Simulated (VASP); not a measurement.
Data:

```
CELL_PARAMETERS angstrom
      0.00000     2.94398     2.94398
      2.94398     0.00000     2.94398
      2.94398     2.94398     0.00000
ATOMIC_POSITIONS crystal
  Hg 0.96603 0.03397 0.03397
  S  0.25000 0.25000 0.25000
```

Computed with PBEsol GGA, VASP's PBE PAW potentials (set 64) (plane waves; VASP 6.6.1). Settings: 480 eV cut-off, 10×10×10 Γ-centred mesh, first-order Methfessel-Paxton smearing of 0.10 eV, potentials Hg S.

Question: Give the force on each atom (eV/Å).

Answer: 
| atom | Fx | Fy | Fz |
|---|---|---|---|
| Hg1 | -0.568 | 0.000 | 0.000 |
| S2 | 0.568 | 0.000 | 0.000 |

Question: Give the stress tensor in GPa (positive for a compressed cell).

Answer: 
```
0.12  0.00  0.00
0.00  1.19  3.03
0.00  3.03  1.19
```
The pressure is its mean diagonal, 0.83 GPa.

The compound is HgS in the zinc blende structure, metacinnabar; cinnabar is the stable form. This cell was strained or had an atom moved on purpose.
